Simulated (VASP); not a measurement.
Here is a VASP 6.6.1 calculation.

Contents of INCAR:

```
SYSTEM = Ga2B4Ir3
PREC = Accurate
ENCUT = 520
EDIFF = 1E-7
ISMEAR = -1
SIGMA = 0.1
LREAL = .FALSE.
LASPH = .TRUE.
NELM = 60
ALGO = Normal
ISIF = 2
LWAVE = .FALSE.
LCHARG = .TRUE.
GGA = RP
LELF = .TRUE.
LVHAR = .TRUE.
NBANDS = 42
```

File KPOINTS:

```
Automatic mesh
0
G
  3 3 3
  0 0 0
```

File POSCAR:

```
Ga2B4Ir3
1.0
    0.0142590000      4.5356860000      2.8784820000
    0.0021690000     -4.5295770000      2.8688590000
    5.2005600000      0.0039500000     -2.8586790000
B Ir Ga
4 3 2
Direct
    0.3904420835      0.7596233116      1.0441996753
    0.7231801517      0.3337564799      1.0495152938
    0.4596209825      0.5893442463      0.5437183643
    0.1665356096      1.0194716083      0.5184597687
    0.6418326810      0.6350307503      0.2678924435
    0.3980584023      0.9069735065      0.7664333956
    0.1443438618      0.6476847918      0.2530894697
    0.0198386650      0.0335757615      0.9893777391
    0.7719458056      0.2458529112      0.5133946286
```

Potentials or basis: VASP PAW PBE potentials, release 64 (B, Ir, Ga_d).

Command:

```console
$ cat potpaw_PBE.64/B/POTCAR potpaw_PBE.64/Ir/POTCAR potpaw_PBE.64/Ga_d/POTCAR > POTCAR
$ mpirun -np 1 vasp_std > vasp.out
```

**Question.** Estimate the largest force.

**Answer.** 2.177 eV/Å.

**Question.** Predict the pressure.

**Answer.** -0.8 GPa.

Forces on the atoms (eV/Å):
```
B    0.294  0.383 -0.394
B   -1.352 -0.119 -1.703
B   -1.095 -0.147 -0.362
B   -1.143 -1.079 -0.692
Ir   1.374  0.064  0.972
Ir   1.425  0.514  0.693
Ir   0.253  0.210  1.201
Ga   0.054  0.169  0.052
Ga   0.189  0.005  0.232
```

Caveat: the k mesh is coarse (spacing up to 0.48 Å⁻¹), so the values aren't converged; the PAW data sets were made with another functional, which shifts forces and pressure a little. Spin-orbit coupling is left out, which matters for the levels of Ir.

The RPBE single point behind this (9 atoms in its input) needed 3.6 min of wall time on one MPI rank of Intel Xeon Platinum 8488C (Sapphire Rapids). The host was shared, so the time is rough.
